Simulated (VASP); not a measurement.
Data:

```
Pt16F
1.0
    5.60979     0.00000     0.00000
    2.80490     4.85822     0.00000
    0.00000     0.00000    21.03744
Pt F
16 1
Direct
  0.00000   0.00000   0.33671
  0.50000   0.00000   0.33671
  0.00000   0.50000   0.33671
  0.50000   0.50000   0.33671
  0.16667   0.16667   0.44557
  0.66667   0.16667   0.44557
  0.16667   0.66667   0.44557
  0.66667   0.66667   0.44557
  0.83333   0.33333   0.55443
  0.33333   0.33333   0.55443
  0.83333   0.83333   0.55443
  0.33333   0.83333   0.55443
  0.00000   0.00000   0.66329
  0.50000   0.00000   0.66329
  0.00000   0.50000   0.66329
  0.50000   0.50000   0.66329
  0.16667   0.16667   0.71900
```

All values below come from PBE GGA, VASP's PBE PAW potentials (set 64) (plane waves; VASP 6.6.1). Settings: PREC = Normal, EDIFF = 1E-5, 400 eV cut-off, 5×5×1 Γ-centred mesh, first-order Methfessel-Paxton smearing of 0.10 eV, potentials Pt F.

The cell is held fixed, and only the ions move.

Question: The ions are relaxed. What does this cell relax into?

Answer: 
```
Pt16F
1.0
    5.60979     0.00000     0.00000
    2.80490     4.85822     0.00000
    0.00000     0.00000    21.03744
Pt F
16 1
Direct
  0.00000   0.00000   0.33545
  0.50000   0.00000   0.33545
  0.00000   0.50000   0.33545
  0.50000   0.50000   0.33456
  0.16667   0.16667   0.44464
  0.66728   0.16544   0.44541
  0.16544   0.66728   0.44541
  0.66728   0.66728   0.44541
  0.83511   0.33245   0.55157
  0.33245   0.33245   0.55157
  0.83333   0.83333   0.55698
  0.33245   0.83511   0.55157
  0.99657   0.99657   0.66188
  0.50686   0.99657   0.66188
  0.99657   0.50686   0.66188
  0.50000   0.50000   0.65867
  0.16667   0.16667   0.74124
```

Question: How much energy does the relaxation gain?

Answer: The energy (σ→0) changes by -85.8 meV/atom, in 15 ionic steps.

```tsv
step	E(σ→0) (eV)	max force (eV/Å)	pressure (GPa)	volume (Å³)
1	-94.3546	5.643	-0.81	573.35
2	-95.0776	3.645	-0.88	573.35
3	-95.5183	1.362	-1.54	573.35
4	-95.5184	1.306	-1.53	573.35
5	-95.6611	0.987	-1.83	573.35
6	-95.7470	0.571	-2.14	573.35
7	-95.7885	0.233	-2.23	573.35
8	-95.7889	0.260	-2.23	573.35
9	-95.8022	0.129	-2.37	573.35
10	-95.8059	0.131	-2.47	573.35
11	-95.8060	0.136	-2.48	573.35
12	-95.8108	0.066	-2.61	573.35
13	-95.8127	0.079	-2.72	573.35
14	-95.8138	0.040	-2.83	573.35
15	-95.8138	0.029	-2.80	573.35
```

The cell is a thin slab with vacuum, built from Pt (fcc): (111) face, F adsorbed in the fcc hollow, where symmetry holds it. Other sites weren't compared here.
